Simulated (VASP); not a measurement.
Method: LDA (Ceperley-Alder, Perdew-Zunger), VASP's LDA PAW potentials (set 64) (plane waves; VASP 6.6.1).

A VASP calculation is set up with these files.

**KPOINTS**
```
kpoints
0
G
  13 13 13
```

### INCAR
```
CSHIFT  =  0.1
NBANDS  =  36
ALGO  =  Normal   ! blocked Davidson
LWAVE  =  .FALSE.
SYSTEM  =  SrTe
LASPH  =  .TRUE.
PREC  =  Accurate
ENCUT  =  400   ! plane-wave cut-off (eV)
EDIFF  =  1E-7
SIGMA  =  0.01   ! width (eV)
LREAL  =  .FALSE.   ! projection in real space or not
LMAXMIX  =  4
ISMEAR  =  0
NEDOS  =  1001   ! DOS grid
LCHARG  =  .FALSE.
NELM  =  100   ! most electronic steps
LOPTICS  =  .TRUE.
```

**POSCAR**
```
SrTe
1
    0.0000000000     3.2673162295     3.2673162295
    3.2673162295     0.0000000000     3.2673162295
    3.2673162295     3.2673162295     0.0000000000
Sr Te
1 1
Direct
  0.0000000000   0.0000000000   0.0000000000
  0.5000000000   0.5000000000   0.5000000000
```

POTCAR, in this order: Sr_sv Te (LDA.64 set). Program: vasp_std.

### Question
What does the run give for the energy per atom (σ→0)?

### Answer

* **energy per atom (σ→0)**: -4.629 eV/atom

**OSZICAR**
```
...
DAV:   7    -0.926136776551E+01    0.19378E-01   -0.52839E-02  8088   0.975E-01    0.653E-01
DAV:   8    -0.925769938618E+01    0.36684E-02   -0.63713E-03  6772   0.266E-01    0.268E-01
DAV:   9    -0.925774909575E+01   -0.49710E-04   -0.43476E-04  7484   0.573E-02    0.148E-01
DAV:  10    -0.925776681820E+01   -0.17722E-04   -0.27370E-05  9104   0.180E-02    0.495E-02
DAV:  11    -0.925776840212E+01   -0.15839E-05   -0.23007E-06  7396   0.511E-03    0.114E-02
DAV:  12    -0.925776837960E+01    0.22514E-07   -0.60633E-07  7468   0.307E-03
   1 F= -.92577684E+01 E0= -.92577684E+01  d E =-.176415E-33
 imaginary and real dielectric function
```

The compound is SrTe in the rock salt structure. It was relaxed first, which changed the volume by -6 %.
